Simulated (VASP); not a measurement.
Level of theory: PBE GGA, VASP's PBE PAW potentials (set 64) (plane waves; VASP 6.6.1).

The input files of a VASP run:

INCAR:
```
EDIFF=1E-5   ! SCF stop (eV)
NELMIN=4
ISMEAR=1
LASPH=.TRUE.
IBRION=2
NELM=100   ! most electronic steps
LCHARG=.FALSE.
PREC=Normal
IDIPOL=3
NSW=50
ALGO=Normal
LWAVE=.TRUE.
SIGMA=0.1   ! width (eV)
LMAXMIX=4   ! l cut-off of mixed one-centre charges
EDIFFG=-0.03   ! ionic stop
SYSTEM=Ag(100) slab
LREAL=.FALSE.
ENCUT=400
GGA=PE   ! PBE
DIPOL=0.5 0.5 0.5
ISIF=2   ! forces and stress, cell fixed
LDIPOL=.TRUE.
```

KPOINTS:
```
Automatic mesh
0
Gamma
9 9 1
0 0 0
```

**POSCAR**
```
Ag(100) slab
1.0
  2.9327064093   0.0000000000   0.0000000000
  0.0000000000   2.9327064093   0.0000000000
  0.0000000000   0.0000000000  27.6531988308
Ag
6
Cart
  0.0000000000   1.4663532047   8.6422606582
  1.4663532047   0.0000000000  10.7160016917
  0.0000000000   1.4663532047  12.7897427252
  1.4663532047   0.0000000000  14.8634561056
  0.0000000000   1.4663532047  16.9371971391
  1.4663532047   0.0000000000  19.0109381726
```

POTCAR, in this order: Ag (PBE.64 set). Program: vasp_std.

The resulting files:

File OSZICAR:
```
       N       E                     dE             d eps       ncg     rms          rms(c)
DAV:   1     0.371451876245E+03    0.37145E+03   -0.27487E+04  1170   0.121E+03
DAV:   2    -0.473662931037E+01   -0.37619E+03   -0.35782E+03  1326   0.285E+02
DAV:   3    -0.165951799428E+02   -0.11859E+02   -0.11676E+02  1282   0.515E+01
DAV:   4    -0.167514780944E+02   -0.15630E+00   -0.15626E+00  1372   0.617E+00
DAV:   5    -0.167546298759E+02   -0.31518E-02   -0.31515E-02  1393   0.834E-01    0.103E+01
DAV:   6    -0.155213836643E+02    0.12332E+01   -0.46916E+00  1191   0.146E+01    0.685E+00
DAV:   7    -0.154800215051E+02    0.41362E-01   -0.11148E-01  1270   0.159E+00    0.383E+00
DAV:   8    -0.154665496958E+02    0.13472E-01   -0.10221E-02  1256   0.126E+00    0.152E-01
DAV:   9    -0.154662257855E+02    0.32391E-03   -0.39576E-03  1247   0.917E-01    0.786E-02
DAV:  10    -0.154661383617E+02    0.87424E-04   -0.33333E-04  1343   0.198E-01    0.423E-02
DAV:  11    -0.154660537756E+02    0.84586E-04   -0.12983E-04  1219   0.637E-02    0.217E-02
DAV:  12    -0.154660133578E+02    0.40418E-04   -0.55356E-05  1036   0.598E-02    0.104E-02
DAV:  13    -0.154660456215E+02   -0.32264E-04   -0.18782E-05   758   0.249E-02    0.766E-03
DAV:  14    -0.154661204695E+02   -0.74848E-04   -0.22764E-05   840   0.215E-02    0.559E-03
DAV:  15    -0.154661625054E+02   -0.42036E-04   -0.42979E-06   718   0.143E-02    0.230E-03
DAV:  16    -0.154661977742E+02   -0.35269E-04   -0.33495E-06   690   0.106E-02    0.166E-03
DAV:  17    -0.154662164497E+02   -0.18676E-04   -0.19059E-06   718   0.684E-03    0.619E-04
DAV:  18    -0.154662235681E+02   -0.71184E-05   -0.80776E-07   718   0.283E-03
   1 F= -.15466224E+02 E0= -.15466333E+02  d E =-.154662E+02
       N       E                     dE             d eps       ncg     rms          rms(c)
DAV:   1    -0.154696590546E+02   -0.34426E-02   -0.17068E+00  1170   0.600E+00    0.912E-02
DAV:   2    -0.154706157010E+02   -0.95665E-03   -0.98308E-03  1212   0.721E-01    0.692E-02
DAV:   3    -0.154706012232E+02    0.14478E-04   -0.21065E-04  1275   0.115E-01    0.362E-02
DAV:   4    -0.154705938306E+02    0.73926E-05   -0.48223E-05  1201   0.729E-02
   2 F= -.15470594E+02 E0= -.15470700E+02  d E =-.437026E-02
       N       E                     dE             d eps       ncg     rms          rms(c)
DAV:   1    -0.154720130450E+02   -0.14118E-02   -0.47312E+00  1170   0.100E+01    0.156E-01
DAV:   2    -0.154746614108E+02   -0.26484E-02   -0.27371E-02  1212   0.120E+00    0.118E-01
DAV:   3    -0.154746245887E+02    0.36822E-04   -0.59801E-04  1303   0.198E-01    0.613E-02
DAV:   4    -0.154745995757E+02    0.25013E-04   -0.12879E-04  1264   0.120E-01    0.221E-02
DAV:   5    -0.154746002440E+02   -0.66830E-06   -0.20127E-05   741   0.589E-02
   3 F= -.15474600E+02 E0= -.15474624E+02  d E =-.837668E-02
       N       E                     dE             d eps       ncg     rms          rms(c)
DAV:   1    -0.154744569370E+02    0.14264E-03   -0.10310E+00  1170   0.467E+00    0.747E-02
DAV:   2    -0.154750330427E+02   -0.57611E-03   -0.59384E-03  1205   0.562E-01    0.571E-02
DAV:   3    -0.154750253527E+02    0.76899E-05   -0.13189E-04  1327   0.920E-02    0.291E-02
DAV:   4    -0.154750210637E+02    0.42890E-05   -0.25545E-05   777   0.573E-02
   4 F= -.15475021E+02 E0= -.15474978E+02  d E =-.879750E-02
       N       E                     dE             d eps       ncg     rms          rms(c)
DAV:   1    -0.154750161657E+02    0.91870E-05   -0.12097E-02  1170   0.507E-01    0.965E-03
DAV:   2    -0.154750224950E+02   -0.63293E-05   -0.68663E-05  1176   0.612E-02    0.705E-03
DAV:   3    -0.154750218972E+02    0.59772E-06   -0.26338E-06   669   0.101E-02    0.226E-03
DAV:   4    -0.154750219220E+02   -0.24764E-07   -0.61500E-07   669   0.805E-03
   5 F= -.15475022E+02 E0= -.15474992E+02  d E =-.879835E-02
       N       E                     dE             d eps       ncg     rms          rms(c)
DAV:   1    -0.154751856168E+02   -0.16372E-03   -0.18081E-01  1170   0.193E+00    0.248E-02
DAV:   2    -0.154752814424E+02   -0.95826E-04   -0.97817E-04  1191   0.225E-01    0.162E-02
DAV:   3    -0.154752792817E+02    0.21607E-05   -0.14814E-05   755   0.300E-02    0.104E-02
DAV:   4    -0.154752787613E+02    0.52041E-06   -0.66216E-06   641   0.198E-02
   6 F= -.15475279E+02 E0= -.15475240E+02  d E =-.256839E-03
```

### OUTCAR
```
------------------------ aborting loop because EDIFF is reached ----------------------------------------
  FORCE on cell =-STRESS in cart. coord.  units (eV):
  Direction    XX          YY          ZZ          XY          YZ          ZX
  --------------------------------------------------------------------------------------
  Total       -1.4339359     -1.4339359     -0.4148726      0.0000000      0.0000000      0.0000000
  in kB       -9.6595693     -9.6595693     -2.7947488      0.0000000      0.0000000      0.0000000
  external PRESSURE =      -7.3712958 kB  Pullay stress =       0.0000000 kB
  volume of cell :      237.84
      direct lattice vectors                 reciprocal lattice vectors
     2.932706409  0.000000000  0.000000000     0.340981967  0.000000000  0.000000000
     0.000000000  2.932706409  0.000000000     0.000000000  0.340981967  0.000000000
     0.000000000  0.000000000 27.653198831     0.000000000  0.000000000  0.036162182
 POSITION                                       TOTAL-FORCE (eV/Angst)
 -----------------------------------------------------------------------------------
      0.00000      1.46635      8.66787         0.000000      0.000000      0.007592
      1.46635      2.93271     10.69024         0.000000      0.000000      0.009110
      0.00000      1.46635     12.77840         0.000000      0.000000     -0.017029
      1.46635      2.93271     14.87480         0.000000      0.000000      0.017029
      2.93271      1.46635     16.96295         0.000000      0.000000     -0.009110
      1.46635      2.93271     18.98533        -0.000000     -0.000000     -0.007592
 -----------------------------------------------------------------------------------
    total drift:                                0.000000      0.000000      0.000000
  FREE ENERGIE OF THE ION-ELECTRON SYSTEM (eV)
  ---------------------------------------------------
  free  energy   TOTEN  =       -15.4752787613 eV

  energy  without entropy=      -15.4751615643  energy(sigma->0) =      -15.47523970

 reached required accuracy - stopping structural energy minimisation
```
(Selected blocks of OUTCAR.)

**CONTCAR**
```
Ag(100) slab
   1.00000000000000
     2.9327064093000001    0.0000000000000000    0.0000000000000000
     0.0000000000000000    2.9327064093000001    0.0000000000000000
     0.0000000000000000    0.0000000000000000   27.6531988308000010
  Ag
     6
Direct
     0.0000000000000000    0.5000000000000000    0.3134490425126013
     0.5000000000000000    1.0000000000000000    0.3865825800440487
     0.0000000000000000    0.5000000000000000    0.4620946981279120
     0.5000000000000000    1.0000000000000000    0.5379053018720881
     1.0000000000000000    0.5000000000000000    0.6134174199559512
     0.5000000000000000    1.0000000000000000    0.6865509574873989
```

The cell is a thin slab with vacuum, built from Ag (fcc): (100) face.
